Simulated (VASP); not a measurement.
OSZICAR of a VASP run on C₃₁Si₃₁:

File OSZICAR:
```
...
DAV:   1     0.127181298621E+04    0.12718E+04   -0.10963E+05   624   0.121E+03
DAV:   2    -0.388934997669E+03   -0.16607E+04   -0.15777E+04   816   0.263E+02
DAV:   3    -0.522425076778E+03   -0.13349E+03   -0.13207E+03   736   0.759E+01
DAV:   4    -0.525983882263E+03   -0.35588E+01   -0.35462E+01   744   0.139E+01
DAV:   5    -0.526097703644E+03   -0.11382E+00   -0.11365E+00   760   0.244E+00    0.475E+01
RMM:   6    -0.471289502767E+03    0.54808E+02   -0.16214E+02   624   0.221E+01    0.225E+01
RMM:   7    -0.473246168497E+03   -0.19567E+01   -0.62211E+01   624   0.152E+01    0.120E+01
RMM:   8    -0.472234949166E+03    0.10112E+01   -0.66287E+00   626   0.572E+00    0.770E+00
RMM:   9    -0.471863384605E+03    0.37156E+00   -0.24931E+00   625   0.325E+00    0.284E+00
RMM:  10    -0.471887317560E+03   -0.23933E-01   -0.40925E-01   625   0.156E+00    0.200E+00
RMM:  11    -0.471841022105E+03    0.46295E-01   -0.93824E-02   634   0.652E-01    0.811E-01
RMM:  12    -0.471843863386E+03   -0.28413E-02   -0.75124E-02   628   0.513E-01    0.650E-01
RMM:  13    -0.471856804219E+03   -0.12941E-01   -0.35482E-02   658   0.369E-01    0.561E-01
RMM:  14    -0.471867204076E+03   -0.10400E-01   -0.28457E-02   640   0.314E-01    0.341E-01
RMM:  15    -0.471871035127E+03   -0.38311E-02   -0.16196E-02   639   0.241E-01    0.163E-01
RMM:  16    -0.471871661804E+03   -0.62668E-03   -0.58841E-03   665   0.145E-01    0.678E-02
RMM:  17    -0.471871771317E+03   -0.10951E-03   -0.11955E-03   667   0.700E-02    0.324E-02
RMM:  18    -0.471871796420E+03   -0.25103E-04   -0.24712E-04   632   0.354E-02    0.185E-02
RMM:  19    -0.471871799303E+03   -0.28831E-05   -0.64626E-05   519   0.173E-02
   1 F= -.47187180E+03 E0= -.47187123E+03  d E =-.471872E+03  mag=     2.0000
       N       E                     dE             d eps       ncg     rms          rms(c)
DAV:   1    -0.472305794378E+03   -0.43400E+00   -0.84938E+01   672   0.234E+01    0.299E+00
RMM:   2    -0.472427304056E+03   -0.12151E+00   -0.21701E+00   624   0.374E+00    0.142E+00
RMM:   3    -0.472412196546E+03    0.15108E-01   -0.33356E-01   625   0.145E+00    0.762E-01
RMM:   4    -0.472413403886E+03   -0.12073E-02   -0.92657E-02   634   0.715E-01    0.414E-01
RMM:   5    -0.472416722392E+03   -0.33185E-02   -0.18615E-02   684   0.323E-01    0.232E-01
RMM:   6    -0.472416891298E+03   -0.16891E-03   -0.37562E-03   667   0.138E-01    0.120E-01
RMM:   7    -0.472416998320E+03   -0.10702E-03   -0.81213E-04   660   0.642E-02    0.381E-02
RMM:   8    -0.472417004287E+03   -0.59670E-05   -0.18853E-04   633   0.314E-02    0.210E-02
RMM:   9    -0.472417008737E+03   -0.44495E-05   -0.57802E-05   540   0.169E-02
   2 F= -.47241701E+03 E0= -.47241701E+03  d E =-.545209E+00  mag=     2.0000
       N       E                     dE             d eps       ncg     rms          rms(c)
DAV:   1    -0.472464195233E+03   -0.47191E-01   -0.44191E+00   688   0.540E+00    0.654E-01
RMM:   2    -0.472469950524E+03   -0.57553E-02   -0.10859E-01   624   0.828E-01    0.327E-01
RMM:   3    -0.472469269900E+03    0.68062E-03   -0.17471E-02   625   0.328E-01    0.194E-01
RMM:   4    -0.472469329241E+03   -0.59340E-04   -0.47830E-03   633   0.158E-01    0.112E-01
RMM:   5    -0.472469457706E+03   -0.12847E-03   -0.95162E-04   674   0.721E-02    0.623E-02
RMM:   6    -0.472469470287E+03   -0.12581E-04   -0.20119E-04   642   0.326E-02    0.280E-02
RMM:   7    -0.472469475360E+03   -0.50727E-05   -0.40725E-05   470   0.153E-02
   3 F= -.47246948E+03 E0= -.47246947E+03  d E =-.597676E+00  mag=     2.0000
       N       E                     dE             d eps       ncg     rms          rms(c)
DAV:   1    -0.472604008131E+03   -0.13454E+00   -0.23273E+01   640   0.120E+01    0.129E+00
RMM:   2    -0.472624523288E+03   -0.20515E-01   -0.34526E-01   624   0.147E+00    0.606E-01
RMM:   3    -0.472622790510E+03    0.17328E-02   -0.61917E-02   628   0.582E-01    0.359E-01
RMM:   4    -0.472624867582E+03   -0.20771E-02   -0.18030E-02   639   0.298E-01    0.183E-01
RMM:   5    -0.472625296764E+03   -0.42918E-03   -0.37221E-03   680   0.127E-01    0.106E-01
RMM:   6    -0.472625311694E+03   -0.14930E-04   -0.56036E-04   647   0.569E-02    0.499E-02
RMM:   7    -0.472625335178E+03   -0.23484E-04   -0.16044E-04   629   0.290E-02    0.143E-02
RMM:   8    -0.472625336431E+03   -0.12531E-05   -0.37256E-05   455   0.143E-02
   4 F= -.47262534E+03 E0= -.47262533E+03  d E =-.155861E+00  mag=     2.0000
       N       E                     dE             d eps       ncg     rms          rms(c)
DAV:   1    -0.472628970188E+03   -0.36350E-02   -0.88631E-01   712   0.234E+00    0.257E-01
RMM:   2    -0.472629743735E+03   -0.77355E-03   -0.13040E-02   624   0.285E-01    0.120E-01
RMM:   3    -0.472629693578E+03    0.50157E-04   -0.23577E-03   627   0.114E-01    0.746E-02
RMM:   4    -0.472629777522E+03   -0.83944E-04   -0.74506E-04   646   0.580E-02    0.427E-02
RMM:   5    -0.472629792067E+03   -0.14545E-04   -0.13072E-04   636   0.250E-02    0.244E-02
RMM:   6    -0.472629794437E+03   -0.23702E-05   -0.25005E-05   398   0.119E-02
   5 F= -.47262979E+03 E0= -.47262979E+03  d E =-.160319E+00  mag=     2.0000
       N       E                     dE             d eps       ncg     rms          rms(c)
DAV:   1    -0.472685943893E+03   -0.56152E-01   -0.15846E+01   640   0.992E+00    0.106E+00
RMM:   2    -0.472700770461E+03   -0.14827E-01   -0.23991E-01   624   0.124E+00    0.512E-01
RMM:   3    -0.472699947495E+03    0.82297E-03   -0.40769E-02   628   0.493E-01    0.305E-01
RMM:   4    -0.472701310939E+03   -0.13634E-02   -0.12637E-02   639   0.251E-01    0.157E-01
RMM:   5    -0.472701660858E+03   -0.34992E-03   -0.25717E-03   686   0.108E-01    0.936E-02
RMM:   6    -0.472701690923E+03   -0.30065E-04   -0.41666E-04   660   0.475E-02    0.423E-02
RMM:   7    -0.472701707754E+03   -0.16830E-04   -0.10516E-04   598   0.235E-02    0.102E-02
RMM:   8    -0.472701708844E+03   -0.10904E-05   -0.23836E-05   413   0.114E-02
   6 F= -.47270171E+03 E0= -.47270171E+03  d E =-.719144E-01  mag=     2.0000
       N       E                     dE             d eps       ncg     rms          rms(c)
DAV:   1    -0.472701748185E+03   -0.40432E-04   -0.11074E-02   744   0.262E-01    0.292E-02
RMM:   2    -0.472701761672E+03   -0.13487E-04   -0.18016E-04   624   0.337E-02    0.141E-02
RMM:   3    -0.472701762038E+03   -0.36613E-06   -0.30899E-05   435   0.134E-02    0.900E-03
RMM:   4    -0.472701762946E+03   -0.90807E-06   -0.80164E-06   381   0.643E-03
   7 F= -.47270176E+03 E0= -.47270176E+03  d E =-.719685E-01  mag=     2.0000
       N       E                     dE             d eps       ncg     rms          rms(c)
DAV:   1    -0.472718889929E+03   -0.17128E-01   -0.54387E+00   648   0.603E+00    0.642E-01
RMM:   2    -0.472723412143E+03   -0.45222E-02   -0.88467E-02   624   0.760E-01    0.300E-01
RMM:   3    -0.472722709832E+03    0.70231E-03   -0.14704E-02   627   0.300E-01    0.167E-01
RMM:   4    -0.472723074766E+03   -0.36493E-03   -0.40716E-03   640   0.149E-01    0.921E-02
RMM:   5    -0.472723212235E+03   -0.13747E-03   -0.91135E-04   684   0.640E-02    0.518E-02
RMM:   6    -0.472723219307E+03   -0.70713E-05   -0.13526E-04   632   0.281E-02    0.244E-02
RMM:   7    -0.472723225071E+03   -0.57643E-05   -0.36552E-05   468   0.140E-02
   8 F= -.47272323E+03 E0= -.47272322E+03  d E =-.214621E-01  mag=     2.0000
       N       E                     dE             d eps       ncg     rms          rms(c)
DAV:   1    -0.472723347395E+03   -0.12809E-03   -0.31045E-02   720   0.456E-01    0.501E-02
RMM:   2    -0.472723370586E+03   -0.23191E-04   -0.50489E-04   624   0.574E-02    0.228E-02
RMM:   3    -0.472723364901E+03    0.56854E-05   -0.80935E-05   618   0.225E-02    0.126E-02
RMM:   4    -0.472723366204E+03   -0.13027E-05   -0.21425E-05   393   0.110E-02
   9 F= -.47272337E+03 E0= -.47272336E+03  d E =-.216033E-01  mag=     2.0000
       N       E                     dE             d eps       ncg     rms          rms(c)
DAV:   1    -0.472727750598E+03   -0.43857E-02   -0.95679E-01   640   0.258E+00    0.269E-01
RMM:   2    -0.472728676310E+03   -0.92571E-03   -0.17117E-02   624   0.337E-01    0.126E-01
RMM:   3    -0.472728523254E+03    0.15306E-03   -0.26489E-03   625   0.131E-01    0.664E-02
RMM:   4    -0.472728547562E+03   -0.24307E-04   -0.74581E-04   639   0.646E-02    0.380E-02
RMM:   5    -0.472728579869E+03   -0.32307E-04   -0.16331E-04   661   0.280E-02    0.208E-02
RMM:   6    -0.472728580874E+03   -0.10050E-05   -0.24876E-05   409   0.121E-02
  10 F= -.47272858E+03 E0= -.47272858E+03  d E =-.521467E-02  mag=     2.0000
       N       E                     dE             d eps       ncg     rms          rms(c)
DAV:   1    -0.472728582579E+03   -0.27099E-05   -0.65678E-05   624   0.209E-02    0.390E-03
RMM:   2    -0.472728582574E+03    0.43401E-08   -0.39262E-06   367   0.523E-03    0.202E-03
RMM:   3    -0.472728582563E+03    0.11358E-07   -0.77957E-07   262   0.237E-03    0.995E-04
RMM:   4    -0.472728582589E+03   -0.26332E-07   -0.21513E-07   154   0.169E-03
  11 F= -.47272858E+03 E0= -.47272858E+03  d E =-.521639E-02  mag=     2.0000
       N       E                     dE             d eps       ncg     rms          rms(c)
DAV:   1    -0.472729596432E+03   -0.10139E-02   -0.17641E-01   640   0.112E+00    0.119E-01
RMM:   2    -0.472729781459E+03   -0.18503E-03   -0.35306E-03   624   0.152E-01    0.565E-02
RMM:   3    -0.472729761742E+03    0.19717E-04   -0.58180E-04   627   0.594E-02    0.310E-02
RMM:   4    -0.472729765003E+03   -0.32618E-05   -0.16839E-04   636   0.295E-02    0.179E-02
RMM:   5    -0.472729771649E+03   -0.66452E-05   -0.32087E-05   433   0.136E-02
  12 F= -.47272977E+03 E0= -.47272977E+03  d E =-.118906E-02  mag=     2.0000
```

### Question
Which electronic solver shows in the log?

### Answer
It is blocked Davidson (ALGO = Normal, or the opening steps of other solvers) and then RMM-DIIS (ALGO = Fast or VeryFast). The INCAR had ALGO = Fast.

### Question
How was spin treated?

### Answer
Collinear spin (ISPIN = 2): the summary line carries one mag value, 2.00 μB in the cell.

### Question
Can the final energy be trusted as converged?

### Answer
The calculation finished and met its thresholds. It stopped with EDIFF = 1E-5, NELM = 100, NSW = 60 and EDIFFG = -0.03 after 12 ionic steps (PBE GGA, plane waves, VASP's PBE PAW potentials (set 64)).  The cell is charged, with a uniform compensating background. The supercell is sampled at Γ alone, which is coarse: total energies, pressure and levels can be off, energies of defects by several tenths of an eV.

The cell is a supercell with a defect, built from SiC (zinc blende): vac_Si-vac_C, charge +2. The total moment is imposed (NUPDOWN), so this need not be the lowest spin state.
